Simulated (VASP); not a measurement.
Method: PBE GGA, VASP's PBE PAW potentials (set 64) (plane waves; VASP 6.6.1).

Input for VASP

### POSCAR
```
FeB
1
    1.4472008389    -3.7638882164    -0.0000000000
    1.4472008389     3.7638882164     0.0000000000
    0.0000000000    -0.0000000000     2.9461470927
Fe B
2 2
Direct
  0.8569720095   0.1430279905   0.7500000000
  0.1430279905   0.8569720095   0.2500000000
  0.5692703643   0.4307296357   0.7500000000
  0.4307296357   0.5692703643   0.2500000000
```

File KPOINTS:
```
Regular mesh
0
gamma
 12 12 10
0 0 0
```

INCAR:
```
! general
SYSTEM  = FeB
PREC    = Accurate
ENCUT   = 520   ! plane-wave cut-off (eV)
LREAL   = .False.   ! projection in real space or not
LASPH   = .True.   ! aspherical one-centre terms

! electronic loop
EDIFF   = 1E-6
NELM    = 100
ALGO    = Normal
LMAXMIX = 4   ! l cut-off of mixed one-centre charges

! smearing
ISMEAR  = 0
SIGMA   = 0.05

! functional
GGA     = PE

! spin
ISPIN   = 2   ! spin-polarised

! ions
ISIF    = 2   ! forces and stress, cell fixed

! output
LWAVE   = .False.
LCHARG  = .False.
LORBIT  = 11   ! lm-projected
```

POTCAR, in this order: Fe B (PBE.64 set). Program: vasp_std. The INCAR's line for the spin-polarised start is left out here.

Output of the run:

File OSZICAR:
```
       N       E                     dE             d eps       ncg     rms          rms(c)
DAV:   1     0.120251476225E+03    0.12025E+03   -0.98205E+03 17600   0.152E+03
DAV:   2    -0.300448226588E+02   -0.15030E+03   -0.14438E+03 17553   0.307E+02
DAV:   3    -0.382599244754E+02   -0.82151E+01   -0.79718E+01 22249   0.839E+01
DAV:   4    -0.385161007961E+02   -0.25618E+00   -0.25451E+00 22895   0.138E+01
DAV:   5    -0.385214331002E+02   -0.53323E-02   -0.53203E-02 22979   0.163E+00    0.281E+01
DAV:   6    -0.372166559489E+02    0.13048E+01   -0.78255E+01 24618   0.157E+02    0.220E+01
DAV:   7    -0.314238114615E+02    0.57928E+01   -0.31039E+01 20811   0.102E+02    0.599E+00
DAV:   8    -0.314391071662E+02   -0.15296E-01   -0.14424E+00 19786   0.110E+01    0.275E+00
DAV:   9    -0.314046413606E+02    0.34466E-01   -0.76956E-02 26582   0.435E+00    0.113E+00
DAV:  10    -0.314001878924E+02    0.44535E-02   -0.16666E-02 26413   0.164E+00    0.290E-01
DAV:  11    -0.313997731340E+02    0.41476E-03   -0.13689E-03 20703   0.529E-01    0.122E-01
DAV:  12    -0.313997807081E+02   -0.75741E-05   -0.14450E-04 24827   0.148E-01    0.588E-02
DAV:  13    -0.313997723518E+02    0.83563E-05   -0.22992E-05 25080   0.650E-02    0.172E-02
DAV:  14    -0.313997719860E+02    0.36580E-06   -0.21805E-06 10550   0.191E-02
   1 F= -.31399772E+02 E0= -.31398080E+02  d E =-.338337E-02  mag=     2.7555
```

### OUTCAR
```
------------------------ aborting loop because EDIFF is reached ----------------------------------------
  FORCE on cell =-STRESS in cart. coord.  units (eV):
  Direction    XX          YY          ZZ          XY          YZ          ZX
  --------------------------------------------------------------------------------------
  Total       -0.1219215     -0.0987991     -0.0249165      0.0000000      0.0000000      0.0000000
  in kB       -6.0861237     -4.9318934     -1.2437925      0.0000000      0.0000000      0.0000000
  external PRESSURE =      -4.0872698 kB  Pullay stress =       0.0000000 kB
  volume of cell :       32.10
      direct lattice vectors                 reciprocal lattice vectors
     1.447200839 -3.763888216  0.000000000     0.345494548 -0.132841352  0.000000000
     1.447200839  3.763888216  0.000000000     0.345494548  0.132841352  0.000000000
     0.000000000  0.000000000  2.946147093     0.000000000  0.000000000  0.339426366
  FREE ENERGIE OF THE ION-ELECTRON SYSTEM (eV)
  ---------------------------------------------------
  free  energy   TOTEN  =       -31.3997719860 eV

  energy  without entropy=      -31.3963886178  energy(sigma->0) =      -31.39808030

 total charge

# of ion       s       p       d       tot
------------------------------------------
    1        0.444   0.689   6.464   7.597
    2        0.444   0.689   6.464   7.597
    3        0.688   1.237   0.000   1.925
    4        0.688   1.237   0.000   1.925
--------------------------------------------------
tot          2.264   3.851  12.927  19.043

 magnetization (x)

# of ion       s       p       d       tot
------------------------------------------
    1        0.007  -0.001   1.434   1.440
    2        0.007  -0.001   1.434   1.440
    3       -0.011  -0.044   0.000  -0.055
    4       -0.011  -0.044   0.000  -0.055
--------------------------------------------------
tot         -0.009  -0.088   2.868   2.770
```
(Selected blocks of OUTCAR.)

The run has a spin-polarised start.

The structure comes from a computed database's FeB entry (Cmcm); how it stands against other phases isn't given here. It was relaxed first.
